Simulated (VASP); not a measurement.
These are LDA (Ceperley-Alder, Perdew-Zunger), VASP's LDA PAW potentials (set 64) (plane waves; VASP) values and carry that method's errors.

A VASP calculation is set up with these files.

**INCAR**
```
SYSTEM = CaF2
PREC = Accurate; ENCUT = 620; LREAL = .False.
LASPH = .True.
EDIFF = 1E-6; NELM = 100; ALGO = Normal
ISMEAR = 0; SIGMA = 0.05
IBRION = 2; NSW = 40; ISIF = 3
EDIFFG = -0.02; PSTRESS = 450
LWAVE = .False.; LCHARG = .False.
```

KPOINTS:
```
Automatic
0
Gamma
  8 8 8
0 0 0
```

POSCAR:
```
CaF2
1.0
  0.0000000000   2.4546122463   2.4546122463
  2.4546122463   0.0000000000   2.4546122463
  2.4546122463   2.4546122463   0.0000000000
Ca F
1 2
Cart
  0.0000000000   2.4546122463   2.4546122463
  1.2273061231   1.2273061231   1.2273061231
  3.6819183694   3.6819183694   3.6819183694
```

POTCAR, in this order: Ca_sv F (LDA.64 set). Program: vasp_std.

Estimate the energy per atom (σ→0), band gap (on the k-mesh).

energy per atom (σ→0): -580.5 kJ/mol of atoms
band gap (on the k-mesh): 8.64 eV

File OSZICAR:
```
...
DAV:   6    -0.181307956823E+02    0.13443E+01   -0.59761E+00   928   0.202E+01    0.293E+00
DAV:   7    -0.180736591753E+02    0.57137E-01   -0.22040E-01  1240   0.447E+00    0.162E+00
DAV:   8    -0.180488383806E+02    0.24821E-01   -0.35815E-02  1240   0.248E+00    0.195E-01
DAV:   9    -0.180487745101E+02    0.63870E-04   -0.50748E-03  1232   0.758E-01    0.979E-02
DAV:  10    -0.180488007508E+02   -0.26241E-04   -0.39582E-04  1280   0.219E-01    0.448E-02
DAV:  11    -0.180488063961E+02   -0.56453E-05   -0.88375E-05   968   0.102E-01    0.931E-03
DAV:  12    -0.180488061362E+02    0.25989E-06   -0.72847E-06  1488   0.274E-02
   1 F= -.97411097E+01 E0= -.97411097E+01  d E =-.974111E+01
```

The compound is CaF2 in the fluorite structure. It was relaxed first under an external pressure of 45 GPa. Symmetry holds it in this structure, though real CaF2 leaves fluorite for a denser phase at much lower pressure. With PSTRESS set, F and E0 in the last line of OSZICAR include the pressure–volume term, so they are enthalpies; the energy asked for leaves that term out.
